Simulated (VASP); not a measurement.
VASP runs on RuO2 (space group P4_2/mnm) share one base input (PBE GGA, plane waves, VASP's PBE PAW potentials (set 64)) and change the settings named in each case.

POSCAR:
```
RuO2
4.4327440
  1.0000000000   0.0000000000   0.0000000000
  0.0000000000   1.0000000000   0.0000000000
  0.0000000000   0.0000000000   0.6941082093
Ru O
2 4
direct
  0.5000000000   0.5000000000   0.5000000000
  0.0000000000   0.0000000000   0.0000000000
  0.8054400000   0.1945600000   0.5000000000
  0.1945600000   0.8054400000   0.5000000000
  0.3054400000   0.3054400000   0.0000000000
  0.6945600000   0.6945600000   0.0000000000
```

### INCAR
```
ALGO = Normal
EDIFF = 1E-6
ENCUT = 400
GGA = PE
ISIF = 2
ISMEAR = 0
LASPH = .TRUE.
LCHARG = .FALSE.
LMAXMIX = 4
LREAL = .FALSE.
LWAVE = .FALSE.
NELM = 100
PREC = Accurate
SIGMA = 0.1
SYSTEM = RuO2
```

**KPOINTS**
```
Regular mesh
0
gamma
6 6 9
```

POTCAR, in this order: Ru_pv O (PBE.64 set). Program: vasp_std.

```json
[
 {"change": "base run", "E(σ→0) (eV/atom)": "-7.4150", "pressure (GPa)": "9.24", "largest force (eV/Å)": "0.028", "−TS (eV)": "-0.0204"},
 {"change": "GGA removed, POTCAR Ru_pv O (LDA.64 set)", "E(σ→0) (eV/atom)": "-8.5340", "pressure (GPa)": "?", "largest force (eV/Å)": "?", "−TS (eV)": "?"},
 {"change": "GGA_COMPAT = .FALSE., LNONCOLLINEAR = .TRUE., LSORBIT = .TRUE., MAGMOM = 0.0 0.0 0.0 0.0 0.0 0.0 0.0 0.0 0.0 0.0 0.0 0.0 0.0 0.0 0.0 0.0 0.0 0.0, program vasp_ncl", "E(σ→0) (eV/atom)": "-7.4615", "pressure (GPa)": "?", "largest force (eV/Å)": "?", "−TS (eV)": "?"},
 {"change": "KPOINTS 3×3×4 Γ-centred mesh", "E(σ→0) (eV/atom)": "-7.4107", "pressure (GPa)": "9.59", "largest force (eV/Å)": "0.020", "−TS (eV)": "-0.0231"},
 {"change": "LDAU = .TRUE., LDAUJ = 0 0, LDAUL = 2 -1, LDAUTYPE = 2, LDAUU = 7.0 0", "E(σ→0) (eV/atom)": "-5.0893", "pressure (GPa)": "16.32", "largest force (eV/Å)": "1.191", "−TS (eV)": "-0.0009"}
]
```

Task: Some entries are withheld; supply them.

Result: 
- GGA removed, POTCAR Ru_pv O (LDA.64 set), pressure (GPa): -6.93
- GGA removed, POTCAR Ru_pv O (LDA.64 set), largest force (eV/Å): 0.152
- GGA removed, POTCAR Ru_pv O (LDA.64 set), −TS (eV): -0.0207
- GGA_COMPAT = .FALSE., LNONCOLLINEAR = .TRUE., LSORBIT = .TRUE., MAGMOM = 0.0 0.0 0.0 0.0 0.0 0.0 0.0 0.0 0.0 0.0 0.0 0.0 0.0 0.0 0.0 0.0 0.0 0.0, program vasp_ncl, pressure (GPa): 9.50
- GGA_COMPAT = .FALSE., LNONCOLLINEAR = .TRUE., LSORBIT = .TRUE., MAGMOM = 0.0 0.0 0.0 0.0 0.0 0.0 0.0 0.0 0.0 0.0 0.0 0.0 0.0 0.0 0.0 0.0 0.0 0.0, program vasp_ncl, largest force (eV/Å): 0.038
- GGA_COMPAT = .FALSE., LNONCOLLINEAR = .TRUE., LSORBIT = .TRUE., MAGMOM = 0.0 0.0 0.0 0.0 0.0 0.0 0.0 0.0 0.0 0.0 0.0 0.0 0.0 0.0 0.0 0.0 0.0 0.0, program vasp_ncl, −TS (eV): -0.0194

All runs are non-magnetic: spin polarisation was off, or the moments started at zero with spin–orbit coupling. With a U as large as 7 eV on Ru, RuO2 tends to become antiferromagnetic, so that row needn't be the ground state of PBE+U. Energies of different potentials or functionals, or with and without a U, have different zeros.  At 400 eV the pressure can carry a Pulay error.

Left out are runs that ran out of time, are held back, or changed the cell or the kind of run, fixed moments of cells without a moment, rows past the twelfth, gaps on odd meshes, pressures of charged cells and columns that move by less than the noise.

The structure comes from a computed database's RuO2 entry; how it stands against other phases isn't given here. The cell was not relaxed at this level, its lattice was scaled by up to 2.5 %.
